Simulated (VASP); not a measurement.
Level of theory: PBE GGA, VASP's PBE PAW potentials (set 64) (plane waves; VASP).

VASP input:

INCAR:
```
! general
SYSTEM  = TlBr
PREC    = Accurate
ENCUT   = 300
LREAL   = .FALSE.
LASPH   = .TRUE.

! electronic loop
EDIFF   = 1E-6
NELM    = 100
ALGO    = Normal
LMAXMIX = 4

! smearing
ISMEAR  = -1
SIGMA   = 0.02

! functional
GGA     = PE

! ions
ISIF    = 2

! output
LWAVE   = .FALSE.
LCHARG  = .FALSE.
```

POSCAR:
```
TlBr
1.0
  3.9900000000   0.0000000000   0.0000000000
  0.0000000000   3.9900000000   0.0000000000
  0.0000000000   0.0000000000   3.9900000000
Tl Br
1 1
Cartesian
  0.0000000000   0.0000000000   0.0000000000
  1.9950000000   1.9950000000   1.9950000000
```

File KPOINTS:
```
Automatic mesh
0
Gamma
8 8 8
0 0 0
```

POTCAR, in this order: Tl_d Br (PBE.64 set). Program: vasp_std.

The run wrote:

**OSZICAR**
```
       N       E                     dE             d eps       ncg     rms          rms(c)
DAV:   1     0.665441903895E+02    0.66544E+02   -0.75414E+03  1100   0.784E+02
DAV:   2    -0.325234956787E+01   -0.69797E+02   -0.67830E+02  1226   0.188E+02
DAV:   3    -0.579861651613E+01   -0.25463E+01   -0.25432E+01  1094   0.327E+01
DAV:   4    -0.580948392848E+01   -0.10867E-01   -0.10867E-01  1154   0.272E+00
DAV:   5    -0.580957859833E+01   -0.94670E-04   -0.94669E-04  1118   0.243E-01    0.280E+00
DAV:   6    -0.556276200553E+01    0.24682E+00   -0.42824E-01  1134   0.356E+00    0.166E+00
DAV:   7    -0.553735926432E+01    0.25403E-01   -0.14573E-01  1010   0.184E+00    0.875E-01
DAV:   8    -0.553835871481E+01   -0.99945E-03   -0.17963E-02  1064   0.969E-01    0.137E-01
DAV:   9    -0.553815305419E+01    0.20566E-03   -0.14997E-03  1156   0.227E-01    0.747E-02
DAV:  10    -0.553829117732E+01   -0.13812E-03   -0.34109E-04  1034   0.104E-01    0.205E-02
DAV:  11    -0.553828794388E+01    0.32334E-05   -0.48448E-05  1070   0.495E-02    0.657E-03
DAV:  12    -0.553828868947E+01   -0.74559E-06   -0.45149E-06  1082   0.133E-02
   1 F= -.55382887E+01 E0= -.55382887E+01  d E =-.331456E-11
```

**OUTCAR**
```
------------------------ aborting loop because EDIFF is reached ----------------------------------------
  FORCE on cell =-STRESS in cart. coord.  units (eV):
  Direction    XX          YY          ZZ          XY          YZ          ZX
  --------------------------------------------------------------------------------------
  Total        0.3030960      0.3030960      0.3030960      0.0000000      0.0000000      0.0000000
  in kB        7.6449061      7.6449061      7.6449061      0.0000000      0.0000000      0.0000000
  external PRESSURE =       7.6449061 kB  Pullay stress =       0.0000000 kB
  volume of cell :       63.52
      direct lattice vectors                 reciprocal lattice vectors
     3.990000000  0.000000000  0.000000000     0.250626566  0.000000000  0.000000000
     0.000000000  3.990000000  0.000000000     0.000000000  0.250626566  0.000000000
     0.000000000  0.000000000  3.990000000     0.000000000  0.000000000  0.250626566
  FREE ENERGIE OF THE ION-ELECTRON SYSTEM (eV)
  ---------------------------------------------------
  free  energy   TOTEN  =        -5.5382886895 eV

  energy  without entropy=       -5.5382886895  energy(sigma->0) =       -5.53828869
```
(Selected blocks of OUTCAR.)

OUTCAR:
```
 val. band max:        2.2983511314   @ k =   0.5000   0.0000   0.0000

 cond. band min:       4.1801237782   @ k =   0.5000   0.0000   0.0000


 Fermi energy:         2.7218114036

 k-point     1 :       0.0000    0.0000    0.0000
  band No.  band energies     occupation
      1     -11.3905      2.00000
      2      -7.7697      2.00000
      3      -7.7697      2.00000
      4      -7.5963      2.00000
      5      -7.5963      2.00000
      6      -7.5963      2.00000
      7      -2.3343      2.00000
      8       1.0319      2.00000
      9       1.0319      2.00000
     10       1.0319      2.00000
     11       9.3389      0.00000
     12       9.3389      0.00000
     13       9.5021      0.00000
     14       9.5021      0.00000

 k-point     2 :       0.1250    0.0000    0.0000
  band No.  band energies     occupation
      1     -11.3585      2.00000
      2      -7.7683      2.00000
      3      -7.7507      2.00000
      4      -7.6051      2.00000
      5      -7.6051      2.00000
      6      -7.5955      2.00000
      7      -2.4639      2.00000
      8       1.0975      2.00000
      9       1.0975      2.00000
     10       1.1136      2.00000
     11       8.0560      0.00000
     12       9.2883      0.00000
     13       9.2883      0.00000
     14       9.4359      0.00000

 k-point     3 :       0.2500    0.0000    0.0000
  band No.  band energies     occupation
      1     -11.2788      2.00000
      2      -7.7649      2.00000
      3      -7.7057      2.00000
      4      -7.6263      2.00000
      5      -7.6263      2.00000
      6      -7.5937      2.00000
      7      -2.7719      2.00000
      8       1.2640      2.00000
      9       1.2640      2.00000
     10       1.4011      2.00000
     11       6.3788      0.00000
     12       8.7769      0.00000
     13       8.7769      0.00000
     14       9.7143      0.00000

 k-point     4 :       0.3750    0.0000    0.0000
  band No.  band energies     occupation
...
```

At this cut-off the stress carries a Pulay error, which pulls relaxed volumes low. Unless said otherwise, spin-orbit coupling is left out, though it shifts the bands of the heavy elements here.

The structure is a typed TlBr crystal (Pm-3m). The cell was not relaxed at this level.
